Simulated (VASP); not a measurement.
# ZnC2O2 (P-3m1) in VASP: notebook

One crystal, ZnC2O2, is run at these levels: PBE, revPBE; tasks: single point.

Everything below comes from runs of VASP 6.6.1. Logs are shortened: lines on timing, memory, paths and dates and some standing lists are left out, and cuts for length are marked.

### 1 The structure

It takes space group P-3m1 (No. 164, trigonal). Conventional cell: a = 3.266 Å, b = 3.266 Å, c = 4.811 Å, α = 90.00°, β = 90.00°, γ = 120.00°. Around Zn (site symmetry -3m) lie 6 O at 2.15 Å. O (site symmetry 3m) is surrounded by 1 C at 1.15 Å. C (site symmetry 3m) is surrounded by 1 O at 1.15 Å.

The cell was built by a generator and needn't be a form met in nature.

### 2 Single point, PBE

Input file INCAR:

```
SYSTEM = ZnC2O2
PREC = Accurate ; ENCUT = 520
EDIFF = 1E-6 ; ISMEAR = -1
SIGMA = 0.1 ; LREAL = .False.
LASPH = .True. ; NELM = 80
ALGO = Fast ; ISIF = 2
LWAVE = .False. ; LCHARG = .True.
GGA = PE ; LELF = .True.
LVHAR = .True. ; NBANDS = 24
```

Input file KPOINTS:

```
Automatic mesh
0
Gamma
  6 6 4
  0 0 0
```

Input file POSCAR:

```
ZnC2O2
1.0
    3.2656430000      0.0000000000      0.0000000000
   -1.6328210000      2.8281310000      0.0000000000
    0.0000000000      0.0000000000      4.8105250000
Zn O C
1 2 2
Direct
    0.0000000000      0.0000000000      0.0000000000
    0.3333000000      0.6667000000      0.2153000000
    0.6667000000      0.3333000000      0.7847000000
    0.3333000000      0.6667000000      0.4537000000
    0.6667000000      0.3333000000      0.5463000000
```

Potentials or basis: VASP PAW PBE potentials, release 64 (Zn, O, C).

On the command line:

```sh
> cat potpaw_PBE.64/Zn/POTCAR potpaw_PBE.64/O/POTCAR potpaw_PBE.64/C/POTCAR > POTCAR
> mpirun -np 1 vasp_std > vasp.out
```

OUTCAR:

```text
SYSTEM = ZnC2O2
   PREC = Accurate
   ENCUT = 520
   EDIFF = 1E-6
   ISMEAR = -1
   LREAL = .False.
   LASPH = .True.
   NELM = 80
   ISIF = 2
   GGA = PE

 ion  position               nearest neighbor table
   1  0.000  0.000  0.000-   2 2.15   3 2.15   3 2.15   2 2.15   3 2.15   2 2.15
   2  0.333  0.667  0.215-   4 1.15   1 2.15   1 2.15   1 2.15
   3  0.667  0.333  0.785-   5 1.15   1 2.15   1 2.15   1 2.15
   4  0.333  0.667  0.454-   2 1.15   5 1.94   5 1.94   5 1.94
   5  0.667  0.333  0.546-   3 1.15   4 1.94   4 1.94   4 1.94

  LATTYP: Found a hexagonal cell.
 ALAT       =     3.2656430000
 C/A-ratio  =     1.4730713063

  Lattice vectors:

 A1 = (   3.2656430000,   0.0000000000,   0.0000000000)
 A2 = (  -1.6328210000,   2.8281310000,   0.0000000000)
 A3 = (   0.0000000000,   0.0000000000,   4.8105250000)

Analysis of symmetry for initial positions (statically):
=====================================================================
 Subroutine PRICEL returns:
 Original cell was already a primitive cell.

 Routine SETGRP: Setting up the symmetry group for a
 hexagonal supercell.

 Subroutine GETGRP returns: Found  4 space group operations
 (whereof  4 operations were pure point group operations)
 out of a pool of 24 trial point group operations.

The static configuration has the point symmetry C_2h.

Analysis of symmetry for dynamics (positions and initial velocities):
=====================================================================
 Subroutine PRICEL returns:
 Original cell was already a primitive cell.

 Routine SETGRP: Setting up the symmetry group for a
 hexagonal supercell.

 Subroutine GETGRP returns: Found  4 space group operations
 (whereof  4 operations were pure point group operations)
 out of a pool of 24 trial point group operations.

The dynamic configuration has the point symmetry C_2h.

 Subroutine INISYM returns: Found  4 space group operations
 (whereof  4 operations are pure point group operations),
 and found     1 'primitive' translations

----------------------------------------------------------------------------------------

                                     Primitive cell

  volume of cell :      44.4284

  direct lattice vectors                    reciprocal lattice vectors
     3.265643000  0.000000000  0.000000000     0.306218408  0.176795151  0.000000000
    -1.632821000  2.828131000  0.000000000     0.000000000  0.353590410  0.000000000
     0.000000000  0.000000000  4.810525000     0.000000000  0.000000000  0.207877519

  length of vectors
     3.265643000  3.265643791  4.810525000     0.353590496  0.353590410  0.207877519

  position of ions in fractional coordinates (direct lattice)
     0.000000000  0.000000000  0.000000000
     0.333300000  0.666700000  0.215300000
     0.666700000  0.333300000  0.784700000
     0.333300000  0.666700000  0.453700000
     0.666700000  0.333300000  0.546300000

  ion indices of the primitive-cell ions
   primitive index   ion index
                 1           1
                 2           2
                 3           3
                 4           4
                 5           5

----------------------------------------------------------------------------------------

 KPOINTS: Automatic mesh

Automatic generation of k-mesh.
 Grid dimensions read from file:
 generate k-points for:    6    6    4

 Generating k-lattice:

  Cartesian coordinates                     Fractional coordinates (reciprocal lattice)
     0.051036401  0.029465858  0.000000000     0.166666667  0.000000000  0.000000000
     0.000000000  0.058931735  0.000000000     0.000000000  0.166666667  0.000000000
     0.000000000  0.000000000  0.051969380     0.000000000  0.000000000  0.250000000

  Length of vectors
     0.058931749  0.058931735  0.051969380

  Shift w.r.t. Gamma in fractional coordinates (k-lattice)
     0.000000000  0.000000000  0.000000000

 Subroutine IBZKPT returns following result:
 ===========================================

 Found     47 irreducible k-points:

 Following reciprocal coordinates:
            Coordinates               Weight
  0.000000  0.000000  0.000000      1.000000
  0.166667  0.000000  0.000000      4.000000
 -0.166667  0.166667  0.000000      2.000000
  0.333333 -0.000000  0.000000      4.000000
 -0.333333  0.333333  0.000000      2.000000
  0.500000 -0.000000  0.000000      2.000000
[... 16 lines left out ...]
  0.500000 -0.000000  0.250000      4.000000
  0.500000  0.500000  0.250000      2.000000
 [... further k-points ...]
   k-points           NKPTS =     47   k-points in BZ     NKDIM =     47   number of bands    NBANDS=     24
   number of dos      NEDOS =    301   number of ions     NIONS =      5
   total plane-waves  NPLWV =  20736
   dimension x,y,z NGX =    24 NGY =   24 NGZ =   36
   dimension x,y,z NGXF=    48 NGYF=   48 NGZF=   72
   ions per type =               1   2   2
   NGX,Y,Z   is equivalent  to a cutoff of  12.22, 12.22, 12.44 a.u.
   NGXF,Y,Z  is equivalent  to a cutoff of  24.44, 24.44, 24.88 a.u.
 SYSTEM =  ZnC2O2
   PREC   = accura    normal or accurate (medium, high low for compatibility)
   ISTART =      0    job   : 0-new  1-cont  2-samecut
   ICHARG =      2    charge: 1-file 2-atom 10-const
   ISPIN  =      1    spin polarized calculation?
   LNONCOLLINEAR =      F non collinear calculations
   LSORBIT =      F    spin-orbit coupling
   LASPH  =      T    aspherical Exc in radial PAW
   ENCUT  =  520.0 eV  38.22 Ry    6.18 a.u.   6.07  6.07  8.94*2*pi/ulx,y,z
   NELM   =     80;   NELMIN=  2; NELMDL= -5     # of ELM steps
   EDIFF  = 0.1E-05   stopping-criterion for ELM
   LREAL  =      F    real-space projection
   EDIFFG = 0.1E-04   stopping-criterion for IOM
   NSW    =      0    number of steps for IOM
   IBRION =     -1    ionic relax: 0-MD 1-quasi-New 2-CG
   NFREE  =      0    steps in history (QN), initial steepest desc. (CG)
   ISIF   =      2    stress and relaxation
   ISYM   =      2    0-nonsym 1-usesym 2-fastsym
   POTIM  = 0.5000    time-step for ionic-motion
   TEBEG  =    0.0;   TEEND  =   0.0 temperature during run
   PSTRESS=    0.0 pullay stress
   NELECT =      32.0000    total number of electrons
   NUPDOWN=      -1.0000    fix difference up-down
   EMIN   =  10.00;   EMAX   =-10.00  energy-range for DOS
   EFERMI =   0.00;   METHOD = LEGACY
   ISMEAR =    -1;   SIGMA  =   0.10  broadening in eV -4-tet -1-fermi 0-gaus
   EFERMI_NEDOS =   21; number of points for ismear=-14 and -15
   IALGO  =     68    algorithm
   IMIX   =      4    mixing-type and parameters
     AMIX     =   0.40;   BMIX     =  1.00
     AMIX_MAG =   1.60;   BMIX_MAG =  1.00
  volume/ion in A,a.u.               =       8.89        59.96
  Fermi-wavevector in a.u.,A,eV,Ry     =   1.467477  2.773129 29.299987  2.153488
  Thomas-Fermi vector in A             =   2.583090
   LORBIT       =      0    0 simple, 1 ext, 2 COOP (PROOUT), +10 PAW based schemes
   GGA     = PE    functional components
   LHFCALC =     F    Hartree Fock is set to
   AEXX    =    0.0000 exact exchange contribution
   IVDW    =     0    specifies the selected vdW correction
   LEPSILON=     F    determine dielectric tensor
   LRPA    =     F    only Hartree local field effects (RPA)
 non-spin polarized calculation
 RMM-DIIS sequential band-by-band and
  energy-cutoff  :      520.00
  volume of cell :       44.43
 maximum number of plane-waves:      1218
   NGX = 13   NGY = 13   NGZ = 17

 number of electron      32.0000040 magnetization

 Free energy of the ion-electron system (eV)
  ---------------------------------------------------
  ext. energy  EPLUGINS =         0.00000000
  ---------------------------------------------------
  free energy    TOTEN  =       -26.43105934 eV

  energy without entropy =      -26.39038477  energy(sigma->0) =      -26.41072206

 E-fermi :   6.3367     XC(G=0): -11.4818

 val. band max:        6.2602281404   @ k =   0.3333  -0.0000   0.5000
 cond. band min:       6.3382374790   @ k =  -0.1667   0.1667   0.5000
 fundamental gap:      0.0780093385
 Fermi energy:         6.3367327430

 k-point     1 :       0.0000    0.0000    0.0000
  band No.  band energies     occupation
      1     -19.9017      2.00000
      2     -19.0217      2.00000
      3      -7.7771      2.00000
      4      -3.7184      2.00000
      5      -3.5918      2.00000
      6      -3.5916      2.00000
[... 16 lines left out ...]
     23      15.3900      0.00000
     24      16.9732      0.00000

 k-point     2 :       0.1667    0.0000    0.0000
  band No.  band energies     occupation
      1     -19.7875      2.00000
      2     -19.0165      2.00000
      3      -7.4825      2.00000
      4      -4.2103      2.00000
      5      -3.8999      2.00000
      6      -3.5583      2.00000
[... 16 lines left out ...]
     23      15.7342      0.00000
     24      18.0424      0.00000

 k-point     3 :      -0.1667    0.1667    0.0000
  band No.  band energies     occupation
      1     -19.7875      2.00000
      2     -19.0165      2.00000
      3      -7.4825      2.00000
      4      -4.2104      2.00000
      5      -3.8993      2.00000
      6      -3.5584      2.00000
[... 16 lines left out ...]
     23      15.7334      0.00000
     24      18.0442      0.00000
[... 514 lines left out ...]
 k-point    23 :       0.5000   -0.0000    0.2500
  band No.  band energies     occupation
      1     -19.3102      2.00000
      2     -19.1156      2.00000
      3      -6.4131      2.00000
      4      -5.9597      2.00000
      5      -4.6283      2.00000
      6      -3.7656      2.00000
[... 16 lines left out ...]
     23      16.6075      0.00000
     24      17.4836      0.00000

 k-point    24 :       0.5000    0.5000    0.2500
  band No.  band energies     occupation
      1     -19.3104      2.00000
      2     -19.1154      2.00000
      3      -6.4133      2.00000
      4      -5.9586      2.00000
      5      -4.6288      2.00000
      6      -3.7653      2.00000
[... 16 lines left out ...]
     23      16.6058      0.00000
     24      17.4835      0.00000

 [... further k-points ...]

------------------------ aborting loop because EDIFF is reached ----------------------------------------

  FORCE on cell =-STRESS in cart. coord.  units (eV):
  Direction    XX          YY          ZZ          XY          YZ          ZX
  --------------------------------------------------------------------------------------
  -------------------------------------------------------------------------------------
  Total       -2.3680649     -2.3700401     44.0095768     -0.0017092      0.0001126     -0.0001951
  in kB      -85.3971717    -85.4684000   1587.0736117     -0.0616377      0.0040623     -0.0070352
  external PRESSURE =     472.0693467 kB  Pullay stress =       0.0000000 kB

 VOLUME and BASIS-vectors are now :
 -----------------------------------------------------------------------------
  energy-cutoff  :      520.00
  volume of cell :       44.43
      direct lattice vectors                 reciprocal lattice vectors
     3.265643000  0.000000000  0.000000000     0.306218408  0.176795151  0.000000000
    -1.632821000  2.828131000  0.000000000     0.000000000  0.353590410  0.000000000
     0.000000000  0.000000000  4.810525000     0.000000000  0.000000000  0.207877519

 POSITION                                       TOTAL-FORCE (eV/Angst)
 -----------------------------------------------------------------------------------
      0.00000      0.00000      0.00000         0.000000      0.000000      0.000000
     -0.00016      1.88551      1.03571         0.001423     -0.000821    -16.665638
      1.63298      0.94262      3.77482        -0.001423      0.000821     16.665638
     -0.00016      1.88551      2.18254        -0.000757      0.000437     11.550450
      1.63298      0.94262      2.62799         0.000757     -0.000437    -11.550450
 -----------------------------------------------------------------------------------
    total drift:                                0.000000      0.000000     -0.000000

  FREE ENERGIE OF THE ION-ELECTRON SYSTEM (eV)
  ---------------------------------------------------
  free  energy   TOTEN  =       -26.4310593442 eV

  energy  without entropy=      -26.3903847731  energy(sigma->0) =      -26.41072206
```

It took 21 s on 1 thread of AMD EPYC 9R45 (Zen 5), shared host; peak memory 0.15 GiB.

Results:

```yaml
Free_energy: -26.4311 eV
Pressure: 47.2 GPa
Largest_force: 16.666 eV/Å
Band_gap_on_the_k_mesh: none (metal or under the smearing width)
```

Forces in eV/Å, atoms in the order of the input:
```
Zn    0.000   0.000   0.000
O     0.001  -0.001 -16.666
O    -0.001   0.001  16.666
C    -0.001   0.000  11.550
C     0.001   0.000 -11.550
```

Levels at points of the mesh, in eV from the Fermi level:
```tsv
k point	band 13	band 14	band 15	band 16	band 17	band 18	band 19	band 20
(0.00, 0.00, 0.00)	-7.09	-7.09	-1.37	0.32	0.32	1.67	4.30	4.31
(0.50, 0.00, 0.00)	-5.95	-5.46	-4.20	-1.24	0.79	2.23	5.00	6.23
(0.50, 0.50, 0.00)	-5.95	-5.46	-4.20	-1.24	0.79	2.23	5.00	6.23
(0.00, 0.00, 0.50)	-6.06	-6.06	-1.28	0.03	0.03	1.35	4.03	4.03
(0.50, 0.00, 0.50)	-6.94	-6.54	-4.17	-0.12	0.59	2.17	6.03	6.24
(0.50, 0.50, 0.50)	-6.94	-6.54	-4.17	-0.12	0.59	2.17	6.04	6.24
```

Caveat: the k mesh is coarse (spacing up to 0.37 Å⁻¹), so the values aren't converged; the pressure on the cell as given is tens of GPa; the standard files for N, O and F lose accuracy on very short bonds; forces of over 1 eV/Å show positions far from the minimum, so gaps and moduli don't describe the material at rest.

### 3 Single point, PBE

Edit INCAR of step 2 so:

```diff
@@ -5,3 +5,3 @@
 LASPH = .True. ; NELM = 80
-ALGO = Fast ; ISIF = 2
+ALGO = Normal ; ISIF = 2
 LWAVE = .False. ; LCHARG = .True.
```

Input file KPOINTS:

```
regular mesh
0
Gamma
  6 6 4
  0 0 0
```

POSCAR is that of step 2.

Potentials or basis: VASP PAW PBE potentials, release 64 (Zn, O, C).

On the command line:

```sh
> cat potpaw_PBE.64/Zn/POTCAR potpaw_PBE.64/O/POTCAR potpaw_PBE.64/C/POTCAR > POTCAR
> mpirun -np 1 vasp_std > vasp.out
```

It took 18 s on 1 thread of AMD EPYC 9R45 (Zen 5), shared host; peak memory 0.15 GiB.

It converged, with:

```
Free energy            : -26.4311 eV
Pressure               : 47.3 GPa
Largest force          : 16.669 eV/Å
Band gap on the k mesh : none (metal or under the smearing width)
```

Forces on the atoms (eV/Å):
```
Zn    0.000   0.000   0.000
O     0.001  -0.001 -16.669
O    -0.001   0.001  16.669
C    -0.001   0.000  11.551
C     0.001   0.000 -11.551
```

Stress tensor (GPa, compression positive):
```
 -8.48  -0.01   0.00
 -0.01  -8.48   0.00
  0.00   0.00 158.77
```

Levels at points of the mesh, in eV from the Fermi level:
```
           k point  band 14  band 15  band 16  band 17  band 18  band 19
(0.00, 0.00, 0.00)    -7.09    -1.37     0.32     0.32     1.67     4.30
(0.50, 0.00, 0.00)    -5.46    -4.20    -1.24     0.79     2.23     5.00
(0.50, 0.50, 0.00)    -5.46    -4.20    -1.24     0.79     2.23     5.00
(0.00, 0.00, 0.50)    -6.06    -1.28     0.03     0.03     1.35     4.03
(0.50, 0.00, 0.50)    -6.54    -4.17    -0.12     0.59     2.17     6.03
(0.50, 0.50, 0.50)    -6.54    -4.17    -0.12     0.59     2.17     6.04
```

Caveat: the k mesh is coarse (spacing up to 0.37 Å⁻¹), so the values aren't converged; the pressure on the cell as given is tens of GPa; the standard files for N, O and F lose accuracy on very short bonds; forces of over 1 eV/Å show positions far from the minimum, so gaps and moduli don't describe the material at rest.

### 4 Single point, revPBE

Input file INCAR:

```
SYSTEM = ZnC2O2
PREC = Accurate
ENCUT = 520
EDIFF = 1E-7
ISMEAR = -1
SIGMA = 0.1
LREAL = .FALSE.
LASPH = .TRUE.
NELM = 100
ALGO = Normal
ISIF = 2
LWAVE = .FALSE.
LCHARG = .FALSE.
GGA = RE
NBANDS = 24
```

Input file KPOINTS:

```
regular mesh
0
G
  6 6 4
  0 0 0
```

POSCAR is that of step 3.

On the command line:

```sh
> cat potpaw_PBE.64/Zn/POTCAR potpaw_PBE.64/O/POTCAR potpaw_PBE.64/C/POTCAR > POTCAR
> mpirun -np 1 vasp_std > vasp.out
```

Wall time 19 s (1 thread of AMD EPYC 9R45 (Zen 5), shared host); peak memory 0.15 GiB.

It converged, with:

```
Free energy            : -24.5971 eV
Pressure               : 51.2 GPa
Largest force          : 16.913 eV/Å
Band gap on the k mesh : none (metal or under the smearing width)
```

Forces on the atoms (eV/Å):
```
Zn    0.000   0.000   0.000
O     0.001  -0.001 -16.913
O    -0.001   0.001  16.913
C    -0.001   0.000  11.803
C     0.001   0.000 -11.803
```

Stress tensor (GPa, compression positive):
```
 -5.23  -0.01   0.00
 -0.01  -5.24   0.00
  0.00   0.00 163.95
```

Levels at points of the mesh, in eV from the Fermi level:
```tsv
k point	band 12	band 13	band 14	band 15	band 16	band 17	band 18	band 19	band 20	band 21
(0.00, 0.00, 0.00)	-7.40	-7.11	-7.11	-1.38	0.31	0.31	1.72	4.32	4.32	4.66
(0.50, 0.00, 0.00)	-7.38	-5.98	-5.48	-4.22	-1.25	0.81	2.29	5.07	6.32	7.70
(0.50, 0.50, 0.00)	-7.38	-5.98	-5.49	-4.22	-1.25	0.81	2.29	5.07	6.32	7.70
(0.00, 0.00, 0.50)	-7.93	-6.08	-6.08	-1.28	0.02	0.03	1.36	4.04	4.05	4.18
(0.50, 0.00, 0.50)	-7.44	-6.97	-6.56	-4.21	-0.13	0.62	2.22	6.08	6.35	6.89
(0.50, 0.50, 0.50)	-7.44	-6.97	-6.56	-4.21	-0.14	0.62	2.21	6.08	6.35	6.89
```

Caveat: the k mesh is coarse (spacing up to 0.37 Å⁻¹), so the values aren't converged; the pressure on the cell as given is tens of GPa; the standard files for N, O and F lose accuracy on very short bonds; the PAW data sets were made with another functional, which shifts forces and pressure a little.
